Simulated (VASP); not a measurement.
Take Cr (bcc, AFM order), against free atoms with fixed spin and no zero-point term, in VASP with PAW potentials, and its cohesive energy.

**Question.** One run gives 3.53 eV/atom. Which level is it?
A) PBEsol
B) RPBE
C) LDA
D) PBE-D3(BJ)

**Answer.** B, RPBE.  The others give 5.72 (LDA), 4.71 (PBEsol), 4.58 (PBE-D3(BJ)).

Only levels that ran to the end are used. Left out are those held back, those with too coarse a band path, GW runs whose mesh misses a band edge, hybrids' fits of cells that aren't cubic and levels without matching references; a question may draw on a part of the rest.

The crystal is bcc Cr in the two-atom cell of the AFM order. RPBE and PBE-D3(BJ) give antiferromagnetic moments there (about 1.5 and 0.9 μB per atom), while the LDA and PBEsol results are without moments.
